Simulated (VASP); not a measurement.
A convergence study with VASP on NiSi2 (space group no. 225 when undisturbed): a few settings are varied, all else stays as given below, so the limit is that of these other settings. One atom is moved off its site, so that forces are finite.

```
NiSi2
1.0
    0.00000     2.69688     2.69688
    2.69688     0.00000     2.69688
    2.69688     2.69688     0.00000
Si Ni
2 1
Direct
  0.25000   0.25000   0.25000
  0.75000   0.75000   0.75000
  0.00927   0.00927   0.99073
```

Calculation: PBE GGA, VASP's PBE PAW potentials (set 64) (plane waves; VASP 6.6.1). The last row used: 300 eV cut-off, 11×11×11 Γ-centred mesh, Gaussian smearing of 0.10 eV, potentials Si Ni.

| setting | E (eV/atom) | pressure (GPa) | largest force (eV/Å) | irreducible k-points |
|---|---|---|---|---|
| NBANDS = 9 | ___ | ___ | ___ | 126 |
| NBANDS = 10 | -5.7788 | 4.20 | 0.519 | 126 |
| NBANDS = 11 | -5.7788 | 4.17 | 0.519 | 126 |
| NBANDS = 12 | -5.7788 | 4.12 | 0.519 | 126 |
| NBANDS = 13 | -5.7788 | 4.11 | 0.518 | 126 |
| NBANDS = 15 | -5.7788 | 4.14 | 0.519 | 126 |
| NBANDS = 19 | -5.7788 | 4.16 | 0.519 | 126 |
| NBANDS = 25 | -5.7788 | 4.19 | 0.519 | 126 |
| NBANDS = 41 | -5.7788 | 4.20 | 0.518 | 126 |

Q: Complete the blanks.

A: 
- NBANDS = 9, E (eV/atom): -5.7314
- NBANDS = 9, pressure (GPa): 3.17
- NBANDS = 9, largest force (eV/Å): 0.509

VASP warned of too few bands at NBANDS = 9; NBANDS = 10.

Left out are rungs that failed or repeat a setting and relaxations that didn't move; long series are thinned to 24 rows.

The structure is a typed NiSi2 crystal (space group no. 225). The cell was not relaxed at this level, it is distorted from the ideal structure. The run is not spin-polarised, so no magnetic state was tried.
